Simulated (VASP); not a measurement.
Calculation: PBE GGA, VASP's PBE PAW potentials (set 64) (plane waves; VASP).

The input files of a VASP run:

**KPOINTS**
```
Regular mesh
0
Gamma
 4 4 4
0 0 0
```

### POSCAR
```
Cs2PtC2
11.4975150
  0.4999999875   0.0000000000   0.0000000000
 -0.2499999938   0.4330126528   0.0000000000
  0.0000000000   0.0000000000   0.4569833114
Cs Pt C
2 1 2
Cartesian
 -0.0000002500   0.2886752462   0.1237529899
  0.2500002438   0.1443374066   0.3332303215
  0.0000000000   0.0000000000   0.0000000000
  0.0000000000   0.0000000000   0.1730897531
  0.0000000000   0.0000000000   0.2838935583
```

### INCAR
```
! general
SYSTEM =Cs2PtC2
PREC   =Accurate
ENCUT  =500
LREAL  =F   ! projection in real space or not
LASPH  =T   ! aspherical one-centre terms

! electronic loop
EDIFF  =1E-6
NELM   =100   ! most electronic steps
ALGO   =Normal
LMAXMIX=6   ! l cut-off of mixed one-centre charges

! smearing
ISMEAR =0   ! Gaussian
SIGMA  =0.05

! functional
GGA    =PE   ! PBE

! output
LWAVE  =F
LCHARG =T
```

POTCAR, in this order: Cs_sv Pt C (PBE.64 set). Program: vasp_std.

The resulting files:

**OSZICAR**
```
       N       E                     dE             d eps       ncg     rms          rms(c)
DAV:   1     0.234715613656E+03    0.23472E+03   -0.15412E+04   572   0.135E+03
DAV:   2    -0.119641864153E+02   -0.24668E+03   -0.24151E+03   762   0.252E+02
DAV:   3    -0.308211875696E+02   -0.18857E+02   -0.18767E+02   716   0.786E+01
DAV:   4    -0.311610951373E+02   -0.33991E+00   -0.33856E+00   756   0.117E+01
DAV:   5    -0.311681381289E+02   -0.70430E-02   -0.70406E-02   710   0.152E+00    0.158E+01
DAV:   6    -0.270046639277E+02    0.41635E+01   -0.13499E+01   728   0.211E+01    0.583E+00
DAV:   7    -0.266558544316E+02    0.34881E+00   -0.47305E+00   722   0.109E+01    0.328E+00
DAV:   8    -0.266333052507E+02    0.22549E-01   -0.28162E-01   734   0.291E+00    0.160E+00
DAV:   9    -0.266230032862E+02    0.10302E-01   -0.51432E-02   704   0.160E+00    0.306E-01
DAV:  10    -0.266259583023E+02   -0.29550E-02   -0.62936E-03   752   0.413E-01    0.177E-01
DAV:  11    -0.266275515373E+02   -0.15932E-02   -0.31711E-03   710   0.347E-01    0.520E-02
DAV:  12    -0.266276149919E+02   -0.63455E-04   -0.59651E-04   716   0.142E-01    0.186E-02
DAV:  13    -0.266276551733E+02   -0.40181E-04   -0.59403E-05   712   0.460E-02    0.945E-03
DAV:  14    -0.266276620197E+02   -0.68464E-05   -0.19799E-05   692   0.262E-02    0.208E-03
DAV:  15    -0.266276625444E+02   -0.52470E-06   -0.16193E-06   568   0.760E-03
   1 F= -.26627663E+02 E0= -.26627663E+02  d E =-.749559E-15
```

### OUTCAR
```
------------------------ aborting loop because EDIFF is reached ----------------------------------------
  FORCE on cell =-STRESS in cart. coord.  units (eV):
  Direction    XX          YY          ZZ          XY          YZ          ZX
  --------------------------------------------------------------------------------------
  Total        0.0177572      0.0177572      0.0778075     -0.0000000      0.0000000      0.0000000
  in kB        0.1891916      0.1891916      0.8289896     -0.0000000      0.0000000      0.0000000
  external PRESSURE =       0.4024576 kB  Pullay stress =       0.0000000 kB
  volume of cell :      150.38
      direct lattice vectors                 reciprocal lattice vectors
     5.748757357  0.000000000  0.000000000     0.173950636  0.100430456  0.000000000
    -2.874378678  4.978569471  0.000000000     0.000000000  0.200860911  0.000000000
     0.000000000  0.000000000  5.254172478     0.000000000  0.000000000  0.190324928
 POSITION                                       TOTAL-FORCE (eV/Angst)
 -----------------------------------------------------------------------------------
     -0.00000      3.31905      1.42285         0.000000     -0.000000      0.000077
      2.87438      1.65952      3.83132        -0.000000      0.000000     -0.000077
      0.00000      0.00000      0.00000        -0.000000      0.000000      0.000000
      0.00000      0.00000      1.99010        -0.000000      0.000000      0.013766
      0.00000      0.00000      3.26407        -0.000000      0.000000     -0.013766
 -----------------------------------------------------------------------------------
    total drift:                                0.000000     -0.000000      0.000000
  FREE ENERGIE OF THE ION-ELECTRON SYSTEM (eV)
  ---------------------------------------------------
  free  energy   TOTEN  =       -26.6276625444 eV

  energy  without entropy=      -26.6276625444  energy(sigma->0) =      -26.62766254
```
(Selected blocks of OUTCAR.)

The structure comes from a computed database's Cs2PtC2 entry (P-3m1); how it stands against other phases isn't given here. It was relaxed first.
